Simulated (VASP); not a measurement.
# Ba4Er (F-43m) in VASP: relaxation of cell and atoms with PBE

Aim: the relaxation of cell and atoms of Ba4Er with PBE.

Program: VASP 6.6.1. These are calculated values, not measurements. Logs are shortened: lines on timing, memory, paths and dates and some standing lists are left out, and cuts for length are marked.

## 1. The cell of the first run

It takes space group F-43m (No. 216, cubic). Conventional cell: a = 9.099 Å, b = 9.099 Å, c = 9.099 Å, α = 90.00°, β = 90.00°, γ = 90.00°. Ba (site symmetry 3m) has 3 Ba at 2.67 Å within 3.5 Å. Er (site symmetry -43m) has 12 Ba at 3.73 Å within 4.9 Å.

The cell was generated, and may not be a known phase.

## 2. Relaxation of cell and atoms, PBE

Contents of INCAR:

```
PREC = Accurate
ENCUT = 500
EDIFF = 1E-7
ISMEAR = 0
SIGMA = 0.2
LREAL = False
LASPH = True
NELM = 200
ALGO = Normal
ISIF = 3
LWAVE = False
LCHARG = False
GGA = PE
IBRION = 2
NSW = 36
EDIFFG = -0.08
GGA_COMPAT = False
NELMIN = 4
LMAXMIX = 6
```

Contents of KPOINTS:

```
Automatic mesh
0
Gamma
  3 3 3
```

Contents of POSCAR:

```
Ba4Er
1.0
    0.0000000000      4.5495954400      4.5495954400
    4.5495954400      0.0000000000      4.5495954400
    4.5495954400      4.5495954400      0.0000000000
Ba Er
4 1
Direct
    0.1461686900      0.1461686900      0.1461686900
    0.1461686900      0.1461686900      0.5614939400
    0.1461686900      0.5614939400      0.1461686900
    0.5614939400      0.1461686900      0.1461686900
    0.5000000000      0.5000000000      0.5000000000
```

Potentials or basis: VASP PAW PBE potentials, release 64 (Ba_sv, Er_3), 4f in core.

On the command line:

```sh
$ cat potpaw_PBE.64/Ba_sv/POTCAR potpaw_PBE.64/Er_3/POTCAR > POTCAR
$ mpirun -np 1 vasp_std > vasp.out
```

OUTCAR:

```text
PREC = Accurate
   ENCUT = 500
   EDIFF = 1E-7
   ISMEAR = 0
   LREAL = False
   LASPH = True
   NELM = 200
   ISIF = 3
   GGA = PE
   IBRION = 2
   NSW = 36
   EDIFFG = -0.08
   NELMIN = 4

 ion  position               nearest neighbor table
   1  0.146  0.146  0.146-   2 2.67   3 2.67   4 2.67   5 3.73   5 3.73   5 3.73   2 3.76   4 3.76
                             3 3.76
   2  0.146  0.146  0.561-   1 2.67   3 2.67   4 2.67   5 3.73   5 3.73   5 3.73   1 3.76   4 3.76
                             3 3.76
   3  0.146  0.561  0.146-   1 2.67   2 2.67   4 2.67   5 3.73   5 3.73   5 3.73   1 3.76   4 3.76
                             2 3.76
   4  0.561  0.146  0.146-   1 2.67   2 2.67   3 2.67   5 3.73   5 3.73   5 3.73   1 3.76   2 3.76
                             3 3.76
   5  0.500  0.500  0.500-   2 3.73   3 3.73   4 3.73   1 3.73   1 3.73   1 3.73   3 3.73   3 3.73
                             4 3.73   2 3.73   2 3.73   4 3.73

  LATTYP: Found a face centered cubic cell.
 ALAT       =     9.0991908800

  Lattice vectors:

 A1 = (   0.0000000000,   4.5495954400,   4.5495954400)
 A2 = (   4.5495954400,   0.0000000000,   4.5495954400)
 A3 = (   4.5495954400,   4.5495954400,   0.0000000000)

Analysis of symmetry for initial positions (statically):
=====================================================================
 Subroutine PRICEL returns:
 Original cell was already a primitive cell.

 Routine SETGRP: Setting up the symmetry group for a
 face centered cubic supercell.

 Subroutine GETGRP returns: Found 24 space group operations
 (whereof 24 operations were pure point group operations)
 out of a pool of 48 trial point group operations.

The static configuration has the point symmetry T_d .

Analysis of symmetry for dynamics (positions and initial velocities):
=====================================================================
 Subroutine PRICEL returns:
 Original cell was already a primitive cell.

 Routine SETGRP: Setting up the symmetry group for a
 face centered cubic supercell.

 Subroutine GETGRP returns: Found 24 space group operations
 (whereof 24 operations were pure point group operations)
 out of a pool of 48 trial point group operations.

The dynamic configuration has the point symmetry T_d .

 Subroutine INISYM returns: Found 24 space group operations
 (whereof 24 operations are pure point group operations),
 and found     1 'primitive' translations

----------------------------------------------------------------------------------------

                                     Primitive cell

  volume of cell :     188.3425

  direct lattice vectors                    reciprocal lattice vectors
     0.000000000  4.549595440  4.549595440    -0.109899882  0.109899882  0.109899882
     4.549595440  0.000000000  4.549595440     0.109899882 -0.109899882  0.109899882
     4.549595440  4.549595440  0.000000000     0.109899882  0.109899882 -0.109899882

  length of vectors
     6.434099575  6.434099575  6.434099575     0.190352179  0.190352179  0.190352179

  position of ions in fractional coordinates (direct lattice)
     0.146168690  0.146168690  0.146168690
     0.146168690  0.146168690  0.561493940
     0.146168690  0.561493940  0.146168690
     0.561493940  0.146168690  0.146168690
     0.500000000  0.500000000  0.500000000

  ion indices of the primitive-cell ions
   primitive index   ion index
                 1           1
                 2           2
                 3           3
                 4           4
                 5           5

----------------------------------------------------------------------------------------

 KPOINTS: Automatic mesh

Automatic generation of k-mesh.
 Grid dimensions read from file:
 generate k-points for:    3    3    3

 Generating k-lattice:

  Cartesian coordinates                     Fractional coordinates (reciprocal lattice)
    -0.036633294  0.036633294  0.036633294     0.333333333  0.000000000  0.000000000
     0.036633294 -0.036633294  0.036633294     0.000000000  0.333333333  0.000000000
     0.036633294  0.036633294 -0.036633294     0.000000000  0.000000000  0.333333333

  Length of vectors
     0.063450726  0.063450726  0.063450726

  Shift w.r.t. Gamma in fractional coordinates (k-lattice)
     0.000000000  0.000000000  0.000000000

 Subroutine IBZKPT returns following result:
 ===========================================

 Found      4 irreducible k-points:

 Following reciprocal coordinates:
            Coordinates               Weight
  0.000000  0.000000  0.000000      1.000000
  0.333333  0.000000  0.000000      8.000000
  0.333333  0.333333  0.000000      6.000000
 -0.333333  0.333333  0.000000     12.000000
   k-points           NKPTS =      4   k-points in BZ     NKDIM =      4   number of bands    NBANDS=     29
   number of dos      NEDOS =    301   number of ions     NIONS =      5
   total plane-waves  NPLWV = 110592
   dimension x,y,z NGX =    48 NGY =   48 NGZ =   48
   dimension x,y,z NGXF=    96 NGYF=   96 NGZF=   96
   ions per type =               4   1
   NGX,Y,Z   is equivalent  to a cutoff of  12.40, 12.40, 12.40 a.u.
   NGXF,Y,Z  is equivalent  to a cutoff of  24.80, 24.80, 24.80 a.u.
 SYSTEM =  unknown system
   PREC   = accura    normal or accurate (medium, high low for compatibility)
   ISTART =      0    job   : 0-new  1-cont  2-samecut
   ICHARG =      2    charge: 1-file 2-atom 10-const
   ISPIN  =      1    spin polarized calculation?
   LNONCOLLINEAR =      F non collinear calculations
   LSORBIT =      F    spin-orbit coupling
   LASPH  =      T    aspherical Exc in radial PAW
   ENCUT  =  500.0 eV  36.75 Ry    6.06 a.u.  11.73 11.73 11.73*2*pi/ulx,y,z
   NELM   =    200;   NELMIN=  4; NELMDL= -5     # of ELM steps
   EDIFF  = 0.1E-06   stopping-criterion for ELM
   LREAL  =      F    real-space projection
   EDIFFG = -.8E-01   stopping-criterion for IOM
   NSW    =     36    number of steps for IOM
   IBRION =      2    ionic relax: 0-MD 1-quasi-New 2-CG
   NFREE  =      1    steps in history (QN), initial steepest desc. (CG)
   ISIF   =      3    stress and relaxation
   ISYM   =      2    0-nonsym 1-usesym 2-fastsym
   POTIM  = 0.5000    time-step for ionic-motion
   TEBEG  =    0.0;   TEEND  =   0.0 temperature during run
   PSTRESS=    0.0 pullay stress
   NELECT =      49.0000    total number of electrons
   NUPDOWN=      -1.0000    fix difference up-down
   EMIN   =  10.00;   EMAX   =-10.00  energy-range for DOS
   EFERMI =   0.00;   METHOD = LEGACY
   ISMEAR =     0;   SIGMA  =   0.20  broadening in eV -4-tet -1-fermi 0-gaus
   EFERMI_NEDOS =   21; number of points for ismear=-14 and -15
   IALGO  =     38    algorithm
   IMIX   =      4    mixing-type and parameters
     AMIX     =   0.40;   BMIX     =  1.00
     AMIX_MAG =   1.60;   BMIX_MAG =  1.00
  volume/ion in A,a.u.               =      37.67       254.20
  Fermi-wavevector in a.u.,A,eV,Ry     =   1.045099  1.974951 14.860716  1.092232
  Thomas-Fermi vector in A             =   2.179880
   LORBIT       =      0    0 simple, 1 ext, 2 COOP (PROOUT), +10 PAW based schemes
   GGA     = PE    functional components
   LHFCALC =     F    Hartree Fock is set to
   AEXX    =    0.0000 exact exchange contribution
   IVDW    =     0    specifies the selected vdW correction
   LEPSILON=     F    determine dielectric tensor
   LRPA    =     F    only Hartree local field effects (RPA)
 conjugate gradient relaxation of ions
 non-spin polarized calculation
 Gauss-broadening in eV      SIGMA  =   0.20
  energy-cutoff  :      500.00
  volume of cell :      188.34
 maximum number of plane-waves:      4813
   NGX = 23   NGY = 23   NGZ = 23

--------------------------------------- Ionic step        1  -------------------------------------------

 number of electron      48.9999996 magnetization

 Free energy of the ion-electron system (eV)
  ---------------------------------------------------
  ext. energy  EPLUGINS =         0.00000000
  ---------------------------------------------------
  free energy    TOTEN  =         0.31877790 eV

  energy without entropy =        0.49299692  energy(sigma->0) =        0.40588741

 E-fermi :   3.0783     XC(G=0):  -8.8684

 val. band max:        3.0692371829   @ k =  -0.3333   0.3333   0.0000
 cond. band min:       3.2197172858   @ k =   0.0000   0.0000   0.0000
 fundamental gap:      0.1504801029
 Fermi energy:         3.0782848739

 k-point     1 :       0.0000    0.0000    0.0000
  band No.  band energies     occupation
      1     -27.3353      2.00000
      2     -24.7711      2.00000
      3     -24.7711      2.00000
      4     -24.7711      2.00000
      5     -22.4570      2.00000
      6     -22.4570      2.00000
[... 21 lines left out ...]
     28       3.2922      0.13032
     29       3.2922      0.13032
[... 350 lines left out ...]
 POSITION                                       TOTAL-FORCE (eV/Angst)
 -----------------------------------------------------------------------------------
      1.33211      1.33211      1.33211         0.212699      0.212699      0.212699
      4.06677      4.06677      1.33211        -0.212699     -0.212699      0.212699
      4.06677      1.33211      4.06677        -0.212699      0.212699     -0.212699
      1.33211      4.06677      4.06677         0.212699     -0.212699     -0.212699
      5.39888      5.39888      5.39888        -0.000000     -0.000000     -0.000000
 -----------------------------------------------------------------------------------
    total drift:                               -0.000067     -0.000067     -0.000067

  FREE ENERGIE OF THE ION-ELECTRON SYSTEM (eV)
  ---------------------------------------------------
  free  energy   TOTEN  =        -8.3444594537 eV

  energy  without entropy=       -8.0817147375  energy(sigma->0) =       -8.21308710

--------------------------------------- Ionic step        8  -------------------------------------------

 number of electron      48.9999990 magnetization

 Free energy of the ion-electron system (eV)
  ---------------------------------------------------
  ext. energy  EPLUGINS =         0.00000000
  ---------------------------------------------------
  free energy    TOTEN  =        -8.42529658 eV

  energy without entropy =       -8.16052973  energy(sigma->0) =       -8.29291315

 E-fermi :   0.9680     XC(G=0):  -6.9568

 val. band max:        0.9386497657   @ k =  -0.3333   0.3333   0.0000
 cond. band min:       1.0318177720   @ k =  -0.3333   0.3333   0.0000
 fundamental gap:      0.0931680063
 Fermi energy:         0.9679795720

 k-point     1 :       0.0000    0.0000    0.0000
  band No.  band energies     occupation
      1     -27.9016      2.00000
      2     -27.7719      2.00000
      3     -27.7719      2.00000
      4     -27.7719      2.00000
      5     -25.6608      2.00000
      6     -25.6608      2.00000
[... 21 lines left out ...]
     28       1.5080      0.00013
     29       1.5080      0.00013
[... 107 lines left out ...]
 VOLUME and BASIS-vectors are now :
 -----------------------------------------------------------------------------
  energy-cutoff  :      500.00
  volume of cell :      341.08
      direct lattice vectors                 reciprocal lattice vectors
    -0.000000000  5.545499870  5.545499870    -0.090163197  0.090163197  0.090163197
     5.545499870 -0.000000000  5.545499870     0.090163197 -0.090163197  0.090163197
     5.545499870  5.545499870 -0.000000000     0.090163197  0.090163197 -0.090163197

 POSITION                                       TOTAL-FORCE (eV/Angst)
 -----------------------------------------------------------------------------------
      1.39578      1.39578      1.39578         0.013392      0.013392      0.013392
      4.14972      4.14972      1.39578        -0.013392     -0.013392      0.013392
      4.14972      1.39578      4.14972        -0.013392      0.013392     -0.013392
      1.39578      4.14972      4.14972         0.013392     -0.013392     -0.013392
      5.54550      5.54550      5.54550         0.000000      0.000000      0.000000
 -----------------------------------------------------------------------------------
    total drift:                               -0.000070     -0.000070     -0.000070

  FREE ENERGIE OF THE ION-ELECTRON SYSTEM (eV)
  ---------------------------------------------------
  free  energy   TOTEN  =        -8.4252965773 eV

  energy  without entropy=       -8.1605297298  energy(sigma->0) =       -8.29291315

 reached required accuracy - stopping structural energy minimisation
```

It took 2.9 min on 1 thread of AMD EPYC 9R45 (Zen 5), shared host; peak memory 0.31 GiB.

Results:

```yaml
Free_energy: -8.4253 eV
Relaxed_volume: 68.22 Å³/atom
Relaxed_cell: a = 7.843 Å, b = 7.843 Å, c = 7.843 Å, α = 60.00°, β = 60.00°, γ = 60.00°
Space_group_after_relaxing_to_0.1_Å: F-43m (No. 216)
Energy_gained_by_relaxing: 1748.8 meV/atom
Ionic_steps: 8
Pressure_after_relaxing: 0.0 GPa
Largest_force_after_relaxing: 0.023 eV/Å
Band_gap_on_the_k_mesh: zero (an odd number of electrons rules out a gap without spin polarisation)
```

Forces on the atoms (eV/Å):
```
Ba   0.013  0.013  0.013
Ba  -0.013 -0.013  0.013
Ba  -0.013  0.013 -0.013
Ba   0.013 -0.013 -0.013
Er   0.000  0.000  0.000
```

Step by step:
```csv
step,energy change (eV),largest force (eV/Å),pressure (GPa),volume (Å³)
1,0.0000,10.8682,23.25,188.34
2,-7.7572,1.6852,-0.36,380.07
3,-8.4503,0.0126,1.73,279.71
4,-8.5188,0.8423,0.54,313.40
5,-8.5507,0.6290,0.82,303.55
6,-8.5529,0.5672,0.90,300.88
7,-8.6632,0.3684,0.55,314.73
8,-8.7441,0.0232,0.02,341.08
```

Final structure:
```xyz
5
Lattice="0.0000 5.5455 5.5455 5.5455 0.0000 5.5455 5.5455 5.5455 0.0000" Properties=species:S:1:pos:R:3 pbc="T T T"
Ba    1.3958    1.3958    1.3958
Ba    4.1497    4.1497    1.3958
Ba    4.1497    1.3958    4.1497
Ba    1.3958    4.1497    4.1497
Er    5.5455    5.5455    5.5455
```

Caveat: the k points lie up to 0.33 Å⁻¹ apart in the final cell, too coarse for converged energies and pressures of a metal; the volume moved by over 15 % at a fixed basis, so the end points are rough; the highest band is partly filled, so the run has too few bands; spin-orbit coupling is left out, which moves the levels of the heavy elements; the 4f electrons are frozen in the core, so they carry no moment and show no levels. Spin polarisation is off, so any magnetic state and its effect on volume and gap are missing.

The gap in the log of VASP goes by the Fermi energy; the results here count the filled bands.